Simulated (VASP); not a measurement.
Given:

```yaml
crystal:
  lattice:
    - [0.00000, 2.26607, 2.26607]
    - [2.26607, 0.00000, 2.26607]
    - [2.26607, 2.26607, 0.00000]
  atoms:
    - { symbol: B, position: [0.99987, 0.00929, 0.98684] }
    - { symbol: P, position: [0.25013, 0.24071, 0.26316] }
```

Calculation: PBE GGA, VASP's PBE PAW potentials (set 64) (plane waves; VASP 6.6.1). Run with 400 eV cut-off, 9×9×9 Γ-centred mesh, Gaussian smearing of 0.010 eV, potentials B P.

At this cut-off the stress carries a Pulay error, which pulls relaxed volumes low.

Predict the energy per atom (σ→0), pressure.

- energy per atom (σ→0) = -621.0 kJ/mol of atoms
- pressure = 2.10 GPa

Total energies compare only between runs with the same potentials, cut-off and functional.

The structure comes from a computed database's BP entry; how it stands against other phases isn't given here. The cell was not relaxed at this level, atoms are displaced from their ideal sites.
